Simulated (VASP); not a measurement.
# SbAs in VASP: notebook

Runs on SbAs. Level: PBE+D3(BJ). Tasks: single point.

Program: VASP 6.6.1. These are calculated values, not measurements. Logs are shortened: lines on timing, memory, paths and dates and some standing lists are left out, and cuts for length are marked.

## (1) The cell of the first run

The cell holds an amorphous packing of atoms, 24 atoms: a = 8.839 Å, b = 8.700 Å, c = 9.071 Å, α = 89.67°, β = 89.93°, γ = 93.76°.

## (2) Single point, PBE+D3(BJ)

File INCAR:

```
  PREC = Accurate
  ENCUT = 520
  EDIFF = 1E-6
  ISMEAR = -1
  SIGMA = 0.05
  LREAL = Auto
  LASPH = T
  NELM = 60
  ALGO = Normal
  ISIF = 2
  LWAVE = F
  LCHARG = T
  GGA = PE
  IVDW = 12
  LELF = T
  LVHAR = T
  ISYM = 0
  NBANDS = 78
```

File KPOINTS:

```
Automatic mesh
0
Gamma
  1 1 1
  0.25 0.25 0.25
```

File POSCAR:

```
SbAs
1.0
    8.8341740000     -0.2876190000      0.0060490000
   -0.2876190000      8.6955500000      0.0256770000
    0.0060490000      0.0256770000      9.0710170000
Sb As
12 12
Direct
    0.9438965128      0.1096818519      0.0177802631
    0.5958183866      0.6457173474      0.5591466547
    0.8091874149      0.9584455804      0.7496673436
    0.7255591257      0.8156339836      0.1002260341
    0.1179816847      0.2240326592      0.3364717365
    0.1203794596      0.8605411390      0.1555445999
    0.2843043214      0.8521016961      0.7023959748
    0.2834417689      0.5498290817      0.5094040171
    0.9599935952      0.4366978457      0.1565776922
    0.4436303332      0.2640955956      0.5905696459
    0.3103405301      0.1819376758      0.9410630734
    0.0399752374      0.9341637021      0.5329850742
    0.2875080649      0.4295051227      0.1480512561
    0.8850739833      0.4737890438      0.5888839924
    0.7247097320      0.2594617059      0.7036278328
    0.1304744665      0.3210159713      0.7325430029
    0.0140636244      0.6796411361      0.9315918803
    0.5558152544      0.6733946614      0.8719507547
    0.5749398752      0.5109381213      0.1027632106
    0.3729216616      0.0419919065      0.3797029562
    0.7341428463      0.3867944685      0.3785407357
    0.6063506942      0.2368425924      0.0052722619
    0.2447323618      0.5535414374      0.8665510527
    0.4587088264      0.8282148030      0.2621468132
```

Potentials or basis: VASP PAW PBE potentials, release 64 (Sb, As).

Started as:

```
> cat potpaw_PBE.64/Sb/POTCAR potpaw_PBE.64/As/POTCAR > POTCAR
> mpirun -np 1 vasp_std > vasp.out
```

OUTCAR:

```text
PREC = Accurate
   ENCUT = 520
   EDIFF = 1E-6
   ISMEAR = -1
   LREAL = Auto
   LASPH = T
   NELM = 60
   ISIF = 2
   GGA = PE
   IVDW = 12
   ISYM = 0
 IVDW          = 12

 ion  position               nearest neighbor table
   1  0.944  0.110  0.018-   3 2.98   6 3.02   9 3.11   4 3.19  22 3.25  11 3.33   5 3.40
   2  0.596  0.646  0.559-   8 2.87  18 2.87  14 3.06  21 3.11  10 3.51   7 3.63   3 3.65
   3  0.809  0.958  0.750-  15 2.80  12 2.85   1 2.98   4 3.47   2 3.65
   4  0.726  0.816  0.100-  24 2.79  18 2.80  19 2.89   1 3.19  17 3.26   3 3.47   6 3.52
   5  0.118  0.224  0.336-  13 2.82  20 2.86   9 2.89  12 3.12   1 3.40   8 3.49   6 3.57  10 3.69

   6  0.120  0.861  0.156-  17 2.71   1 3.02  24 3.17  20 3.35   4 3.52  12 3.57   5 3.57  11 3.71

   7  0.284  0.852  0.702-  12 2.78  23 2.99   8 3.17  18 3.32  11 3.60   2 3.63
   8  0.283  0.550  0.509-   2 2.87  10 3.03  16 3.08   7 3.17  23 3.26   5 3.49
   9  0.960  0.437  0.157-  21 2.84   5 2.89  13 2.90  17 2.95   1 3.11
  10  0.444  0.264  0.591-  15 2.69  20 2.77   8 3.03  16 3.12  21 3.32  11 3.44   2 3.51   5 3.69

  11  0.310  0.182  0.941-  22 2.69  16 2.79  13 2.88   1 3.33  10 3.44   7 3.60   6 3.71
  12  0.040  0.934  0.533-   7 2.78   3 2.85   5 3.12  20 3.33   6 3.57
  13  0.288  0.430  0.148-  19 2.62  23 2.80   5 2.82  11 2.88   9 2.90
  14  0.885  0.474  0.589-  21 2.43  15 2.49   2 3.06
  15  0.725  0.259  0.704-  14 2.49  10 2.69   3 2.80
  16  0.130  0.321  0.733-  23 2.52  11 2.79   8 3.08  10 3.12
  17  0.014  0.680  0.932-  23 2.45   6 2.71   9 2.95   4 3.26
  18  0.556  0.673  0.872-  19 2.53   4 2.80   2 2.87  23 2.88   7 3.32
  19  0.575  0.511  0.103-  18 2.53  22 2.58  13 2.62   4 2.89
  20  0.373  0.042  0.380-  24 2.32  10 2.77   5 2.86  12 3.33   6 3.35
  21  0.734  0.387  0.379-  14 2.43   9 2.84   2 3.11  10 3.32
  22  0.606  0.237  0.005-  19 2.58  11 2.69   1 3.25
  23  0.245  0.554  0.867-  17 2.45  16 2.52  13 2.80  18 2.88   7 2.99   8 3.26
  24  0.459  0.828  0.262-  20 2.32   4 2.79   6 3.17

IMPORTANT INFORMATION: All symmetrisations will be switched off!
NOSYMM: (Re-)initialisation of all symmetry stuff for point group C_1.

----------------------------------------------------------------------------------------

                                     Primitive cell

  volume of cell :     696.0608

  direct lattice vectors                    reciprocal lattice vectors
     8.834174000 -0.287619000  0.006049000     0.113318874  0.003748455 -0.000086177
    -0.287619000  8.695550000  0.025677000     0.003748455  0.115126307 -0.000328384
     0.006049000  0.025677000  9.071017000    -0.000086177 -0.000328384  0.110242209

  length of vectors
     8.838856914  8.700343315  9.071055358     0.113380887  0.115187783  0.110242732

  position of ions in fractional coordinates (direct lattice)
     0.943896513  0.109681852  0.017780263
     0.595818387  0.645717347  0.559146655
     0.809187415  0.958445580  0.749667344
     0.725559126  0.815633984  0.100226034
     0.117981685  0.224032659  0.336471737
     0.120379460  0.860541139  0.155544600
[... 16 lines left out ...]
     0.244732362  0.553541437  0.866551053
     0.458708826  0.828214803  0.262146813

  ion indices of the primitive-cell ions
   primitive index   ion index
                 1           1
                 2           2
                 3           3
                 4           4
                 5           5
                 6           6
[... 16 lines left out ...]
                23          23
                24          24

----------------------------------------------------------------------------------------

 KPOINTS: Automatic mesh

Automatic generation of k-mesh.
 Grid dimensions read from file:
 generate k-points for:    1    1    1

 Generating k-lattice:

  Cartesian coordinates                     Fractional coordinates (reciprocal lattice)
     0.113318874  0.003748455 -0.000086177     1.000000000  0.000000000  0.000000000
     0.003748455  0.115126307 -0.000328384     0.000000000  1.000000000  0.000000000
    -0.000086177 -0.000328384  0.110242209     0.000000000  0.000000000  1.000000000

  Length of vectors
     0.113380887  0.115187783  0.110242732

  Shift w.r.t. Gamma in fractional coordinates (k-lattice)
     0.250000000  0.250000000  0.250000000

 Subroutine IBZKPT returns following result:
 ===========================================

 Found      1 irreducible k-points:

 Following reciprocal coordinates:
            Coordinates               Weight
  0.250000  0.250000  0.250000      2.000000
   k-points           NKPTS =      1   k-points in BZ     NKDIM =      1   number of bands    NBANDS=     78
   number of dos      NEDOS =    301   number of ions     NIONS =     24
   total plane-waves  NPLWV = 343000
   dimension x,y,z NGX =    70 NGY =   70 NGZ =   70
   dimension x,y,z NGXF=   140 NGYF=  140 NGZF=  140
   ions per type =              12  12
   NGX,Y,Z   is equivalent  to a cutoff of  13.17, 13.38, 12.83 a.u.
   NGXF,Y,Z  is equivalent  to a cutoff of  26.33, 26.75, 25.66 a.u.
 SYSTEM =  unknown system
   PREC   = accura    normal or accurate (medium, high low for compatibility)
   ISTART =      0    job   : 0-new  1-cont  2-samecut
   ICHARG =      2    charge: 1-file 2-atom 10-const
   ISPIN  =      1    spin polarized calculation?
   LNONCOLLINEAR =      F non collinear calculations
   LSORBIT =      F    spin-orbit coupling
   LASPH  =      T    aspherical Exc in radial PAW
   ENCUT  =  520.0 eV  38.22 Ry    6.18 a.u.  16.43 16.18 16.87*2*pi/ulx,y,z
   NELM   =     60;   NELMIN=  2; NELMDL= -5     # of ELM steps
   EDIFF  = 0.1E-05   stopping-criterion for ELM
   LREAL  =      T    real-space projection
   EDIFFG = 0.1E-04   stopping-criterion for IOM
   NSW    =      0    number of steps for IOM
   IBRION =     -1    ionic relax: 0-MD 1-quasi-New 2-CG
   NFREE  =      0    steps in history (QN), initial steepest desc. (CG)
   ISIF   =      2    stress and relaxation
   ISYM   =      0    0-nonsym 1-usesym 2-fastsym
   POTIM  = 0.5000    time-step for ionic-motion
   TEBEG  =    0.0;   TEEND  =   0.0 temperature during run
   PSTRESS=    0.0 pullay stress
   NELECT =     120.0000    total number of electrons
   NUPDOWN=      -1.0000    fix difference up-down
   EMIN   =  10.00;   EMAX   =-10.00  energy-range for DOS
   EFERMI =   0.00;   METHOD = LEGACY
   ISMEAR =    -1;   SIGMA  =   0.05  broadening in eV -4-tet -1-fermi 0-gaus
   EFERMI_NEDOS =   21; number of points for ismear=-14 and -15
   IALGO  =     38    algorithm
   IMIX   =      4    mixing-type and parameters
     AMIX     =   0.40;   BMIX     =  1.00
     AMIX_MAG =   1.60;   BMIX_MAG =  1.00
  volume/ion in A,a.u.               =      29.00       195.72
  Fermi-wavevector in a.u.,A,eV,Ry     =   0.911142  1.721809 11.295288  0.830180
  Thomas-Fermi vector in A             =   2.035387
   LORBIT       =      0    0 simple, 1 ext, 2 COOP (PROOUT), +10 PAW based schemes
   GGA     = PE    functional components
   LHFCALC =     F    Hartree Fock is set to
   AEXX    =    0.0000 exact exchange contribution
   IVDW    =    12    specifies the selected vdW correction
   LEPSILON=     F    determine dielectric tensor
   LRPA    =     F    only Hartree local field effects (RPA)
 non-spin polarized calculation
  energy-cutoff  :      520.00
  volume of cell :      696.06
 maximum number of plane-waves:     18757
 NGX is ok and might be reduce to    70
   NGX = 33   NGY = 33   NGZ = 33

 number of electron     120.0000000 magnetization

 Free energy of the ion-electron system (eV)
  ---------------------------------------------------
  ext. energy  EPLUGINS =         0.00000000
  ---------------------------------------------------
  free energy    TOTEN  =       -97.88295977 eV

  energy without entropy =      -97.76192697  energy(sigma->0) =      -97.82244337

 E-fermi :   5.0962     XC(G=0):  -9.1407

 val. band max:        5.0412970610   @ k =   0.2500   0.2500   0.2500
 cond. band min:       5.1486739323   @ k =   0.2500   0.2500   0.2500
 fundamental gap:      0.1073768714
 Fermi energy:         5.0962450642

 k-point     1 :       0.2500    0.2500    0.2500
  band No.  band energies     occupation
      1      -8.4116      2.00000
      2      -7.9517      2.00000
      3      -7.5699      2.00000
      4      -7.3466      2.00000
      5      -6.9418      2.00000
      6      -6.5686      2.00000
[... 64 lines left out ...]
     71       6.5459      0.00000
     72       6.7670      0.00000
 [bands above 72 left out]

------------------------ aborting loop because EDIFF is reached ----------------------------------------

 Edisp (eV)   -9.36467

 E8    (eV) :    -4.1577

  FORCE on cell =-STRESS in cart. coord.  units (eV):
  Direction    XX          YY          ZZ          XY          YZ          ZX
  --------------------------------------------------------------------------------------
  -------------------------------------------------------------------------------------
  Total      -5.78099    -6.86269    -9.05485    -4.68682    -2.66779     2.58469
  in kB     -13.30655   -15.79640   -20.84226   -10.78801    -6.14067     5.94937
  external pressure =      -16.65 kB  Pullay stress =        0.00 kB

 VOLUME and BASIS-vectors are now :
 -----------------------------------------------------------------------------
  energy-cutoff  :      520.00
  volume of cell :      696.06
      direct lattice vectors                 reciprocal lattice vectors
     8.834174000 -0.287619000  0.006049000     0.113318874  0.003748455 -0.000086177
    -0.287619000  8.695550000  0.025677000     0.003748455  0.115126307 -0.000328384
     0.006049000  0.025677000  9.071017000    -0.000086177 -0.000328384  0.110242209

 POSITION                                       TOTAL-FORCE (eV/Angst)
 -----------------------------------------------------------------------------------
      8.30711      0.68272      0.16981        -0.384254      0.161258     -0.330129
      5.08122      5.45786      5.09221         0.868894     -0.020981     -0.301858
      6.87737      8.12072      6.82975        -0.314605      0.136824     -0.115187
      6.17573      6.88627      0.93448        -0.089286      0.290338      0.362939
      0.97987      1.92279      3.05861         0.375528     -0.417227      0.965945
      0.81689      7.45225      1.43377         0.148267     -0.284513     -0.172144
[... 16 lines left out ...]
      2.00804      4.76521      7.87619         0.440490     -0.244354      0.565645
      3.81569      7.07658      2.40198         0.097612     -1.030423      0.105743
 -----------------------------------------------------------------------------------
    total drift:                                0.005861     -0.002292     -0.010591

  FREE ENERGIE OF THE ION-ELECTRON SYSTEM (eV)
  ---------------------------------------------------
  free  energy   TOTEN  =      -107.2476341370 eV

  energy  without entropy=     -107.1266013388  energy(sigma->0) =     -107.18711774
```

It took 3 min on 1 thread of AMD EPYC 7R13 (Zen 3), shared host; peak memory 0.62 GiB.

What came out:

* Free energy: -107.2476 eV
* Pressure: -1.7 GPa
* Largest force: 1.117 eV/Å
* Band gap on the k mesh: 0.11 eV
* Dispersion energy per atom: -0.390 eV

Forces in eV/Å, atoms in the order of the input:
```
Sb  -0.384  0.161 -0.330
Sb   0.869 -0.021 -0.302
Sb  -0.315  0.137 -0.115
Sb  -0.089  0.290  0.363
Sb   0.376 -0.417  0.966
Sb   0.148 -0.285 -0.172
Sb   0.325  0.318 -0.186
Sb  -0.622 -0.042 -0.295
Sb  -0.695  0.437 -0.727
Sb  -0.245 -0.266 -0.277
Sb  -0.023 -0.477 -0.137
Sb  -0.116 -0.125 -0.345
As  -0.252  0.392 -0.213
As   0.269  0.563  0.428
As   0.114  0.114  0.834
As  -0.170 -0.259 -0.162
As  -0.254  0.467 -0.017
As   0.078  0.291  0.146
As   0.191 -0.541 -0.206
As  -0.137  0.511  0.602
As  -0.364  0.169 -0.256
As   0.759 -0.142 -0.268
As   0.440 -0.244  0.566
As   0.098 -1.030  0.106
```

Caveat: the k points lie up to 0.72 Å⁻¹ apart; spin-orbit coupling is left out, which moves the levels of the heavy elements.

## (3) Single point, PBE+D3(BJ)

File INCAR:

```
ALGO     = Normal         # electronic algorithm
EDIFF    = 1E-7           # SCF threshold, eV
ENCUT    = 520            # plane-wave cutoff, eV
GGA      = PE             # functional
ISIF     = 2              # what is computed and relaxed
ISMEAR   = -1             # smearing method
ISYM     = 0            
IVDW     = 12             # dispersion correction
LASPH    = T              # aspherical terms in the spheres
LCHARG   = F              # write CHGCAR
LREAL    = Auto         
LWAVE    = F              # write WAVECAR
NBANDS   = 78             # bands
NELM     = 80             # most SCF steps
PREC     = Accurate       # precision mode
SIGMA    = 0.05           # smearing width, eV
```

KPOINTS is that of step 2.

File POSCAR:

```
SbAs
1.0
    8.8341740000     -0.2876190000      0.0060490000
   -0.2876190000      8.6955500000      0.0256770000
    0.0060490000      0.0256770000      9.0710170000
Sb As
12 12
Direct
    0.9455639690      0.1139976610      0.0180629323
    0.6053918447      0.6483918659      0.5561127519
    0.7818665524      0.9674585296      0.7457903625
    0.7227962057      0.8231433207      0.1000514005
    0.1289196449      0.2260230082      0.3474849151
    0.1323270262      0.8657404483      0.1490209903
    0.2907018210      0.8507255592      0.6983576885
    0.2864497670      0.5527474601      0.5049740695
    0.9579964734      0.4529137594      0.1529285650
    0.4415300685      0.2592363222      0.5851943364
    0.3005554280      0.1917990257      0.9352117978
    0.0345226233      0.9439216751      0.5371048357
    0.2926058328      0.4403787835      0.1427451212
    0.8937406948      0.4694467230      0.5951377645
    0.7169977076      0.2804813032      0.7143734779
    0.1285530889      0.3203586165      0.7119968504
    0.0074574267      0.6781064456      0.9439730022
    0.5336176511      0.6802856737      0.8756663615
    0.5808214583      0.5028833407      0.0912510775
    0.3813615981      0.0284094853      0.3978167689
    0.7149836455      0.4016203470      0.3904300541
    0.6166432736      0.2350671500     -0.0000325095
    0.2518765207      0.5550198339      0.8803503681
    0.4501757595      0.8073163271      0.2677343043
```

Potentials or basis: VASP PAW PBE potentials, release 64 (Sb, As).

Started as:

```
> cat potpaw_PBE.64/Sb/POTCAR potpaw_PBE.64/As/POTCAR > POTCAR
> mpirun -np 1 vasp_std > vasp.out
```

Run time: 2.7 min. Hardware: 1 thread of AMD EPYC 7R13 (Zen 3), shared host; peak memory 0.62 GiB.

Results (log left out):

```yaml
Free_energy: -107.8891 eV
Pressure: -2.1 GPa
Largest_force: 1.076 eV/Å
Band_gap_on_the_k_mesh: 0.24 eV
Dispersion_energy_per_atom: -0.390 eV
```

Forces on the atoms (eV/Å):
```
Sb  -0.561  0.206 -0.219
Sb   0.526 -0.014 -0.458
Sb   0.322  0.498 -0.100
Sb  -0.359 -0.042  0.360
Sb   0.473 -0.234  0.326
Sb   0.137  0.081 -0.082
Sb  -0.007  0.469 -0.303
Sb  -0.394 -0.114 -0.068
Sb  -0.312 -0.177 -0.153
Sb  -0.014  0.504 -0.030
Sb   0.443 -0.618  0.153
Sb  -0.357 -0.204  0.035
As  -0.436  0.061  0.178
As   0.282  0.881  0.098
As  -0.152 -0.645  0.848
As   0.061  0.032 -0.315
As  -0.039  0.267 -0.214
As   0.481  0.053  0.057
As   0.089  0.011 -0.006
As  -0.426 -0.098  0.125
As  -0.256  0.262  0.004
As   0.297 -0.373 -0.373
As  -0.025 -0.185 -0.030
As   0.230 -0.621  0.165
```

Stress tensor (GPa, compression positive):
```
-2.29 -0.94  0.44
-0.94 -1.75 -0.76
 0.44 -0.76 -2.31
```

Levels at points of the mesh, in eV from the valence-band top:
```tsv
k point	band 56	band 57	band 58	band 59	band 60	band 61	band 62	band 63	band 64	band 65
(0.25, 0.25, 0.25)	-0.63	-0.52	-0.30	-0.15	0.00	0.24	0.40	0.57	0.67	0.89
```

Caveat: the k points lie up to 0.72 Å⁻¹ apart; spin-orbit coupling is left out, which moves the levels of the heavy elements.

(Part 1 of 2 ends here.)
